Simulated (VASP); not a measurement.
**A VASP 6.6.1 single-point calculation on LiH**

INCAR

```
NSW = 0
IBRION = -1
ISIF = 2
NBANDS = 9
TIME = 2
LCHARG = .FALSE.
LWAVE = .FALSE.
ALGO = Damped
ISMEAR = 0
LASPH = .TRUE.
METAGGA = R2SCAN
SIGMA = 0.01
EDIFF = 1E-7
ENCUT = 520
NELM = 60
PREC = Accurate
LREAL = .FALSE.
```

KPOINTS

```
KPOINTS created by Atomic Simulation Environment
0
Gamma
10 10 10
0 0 0
```

POSCAR

```
Li H
 1.0000000000000000
     0.0050074871000000    2.0029948411000000    2.0029948411000000
     2.0029948411000000    0.0050074871000000    2.0029948411000000
     2.0080023281999999    2.0080023281999999    0.0000000000000000
 Li  H
   1   1
Cartesian
  0.0000000000000000  0.0000000000000000  0.0000000000000000
  2.0080023281999999  2.0080023281999999  2.0029948411000000
```

The recommended PBE PAW datasets give the neutral cell 4 valence electrons.

Command

```
mpirun -np 1 vasp_std
```

OSZICAR

```
N       E                     dE             d eps       ncg     rms           ort
DAV:   1    -0.759655711232E+00   -0.75966E+00   -0.22816E+03  1539   0.481E+02
DAV:   2    -0.695082737775E+01   -0.61912E+01   -0.61265E+01  1539   0.583E+01
DAV:   3    -0.739145336864E+01   -0.44063E+00   -0.43951E+00  1539   0.148E+01
DAV:   4    -0.740947016697E+01   -0.18017E-01   -0.17987E-01  1539   0.320E+00
DAV:   5    -0.741018382029E+01   -0.71365E-03   -0.71252E-03  1539   0.527E-01
SDA:   6    -0.675721851292E+01    0.65297E+00   -0.23280E+00  1539   0.116E+00   0.000E+00
DMP:   7    -0.674567610413E+01    0.11542E-01   -0.36597E+00  1539   0.183E+00  -0.122E+00
DMP:   8    -0.657964631738E+01    0.16603E+00   -0.16698E+01  1539   0.835E+00  -0.350E+00
DMP:   9    -0.513536731954E+01    0.14443E+01   -0.15814E+02  1539   0.791E+01  -0.224E+01
DMP:  10     0.126887657493E+02    0.17824E+02   -0.23393E+03  1539   0.117E+03  -0.235E+02
...
DMP:  52     0.231406913799E+02   -0.25398E+01   -0.13046E+03  1539   0.652E+02  -0.118E+01
DMP:  53     0.205494020952E+02   -0.25913E+01   -0.11021E+03  1539   0.551E+02  -0.211E+01
DMP:  54     0.172595429293E+02   -0.32899E+01   -0.87728E+02  1539   0.439E+02  -0.203E+01
DMP:  55     0.956792167759E+01   -0.76916E+01   -0.36091E+02  1539   0.180E+02  -0.861E+00
DMP:  56     0.805834893340E+01   -0.15096E+01   -0.31871E+02  1539   0.159E+02  -0.239E+00
DMP:  57     0.581223220951E+01   -0.22461E+01   -0.31162E+02  1539   0.156E+02  -0.614E+00
DMP:  58     0.463992819735E+01   -0.11723E+01   -0.25310E+02  1539   0.127E+02   0.199E+00
DMP:  59     0.409262313120E+01   -0.54731E+00   -0.19365E+02  1539   0.968E+01  -0.572E+00
DMP:  60     0.360971278915E+01   -0.48291E+00   -0.12057E+02  1539   0.603E+01  -0.259E+00
   1 F= 0.36097128E+01 E0= 0.36097897E+01  d E =-.153739E-03
```

Standard output (part)

```
POSCAR found type information on POSCAR LiH
 POSCAR found :  2 types and       2 ions
 LDA part: xc-table for (None), standard interpolation
 POSCAR, INCAR and KPOINTS ok, starting setup
 WAVECAR not read
 entering main loop
 final diagonalization occupied
|     The electronic self-consistency was not achieved in the given           |
|     number of steps (NELM). The forces and other quantities evaluated       |
|     might not be reliable so examine the results carefully. If you find     |
|     spurious results, we suggest increasing NELM, if you were close to      |
|     convergence or switching to a different ALGO or adjusting the           |
|     density mixing parameters otherwise.                                    |
```

It didn't converge.

The fault: damping step far too long.

The run took about 3 min on one core of a shared host (Intel Xeon Platinum 8488C) and held 0.17 GiB at most.
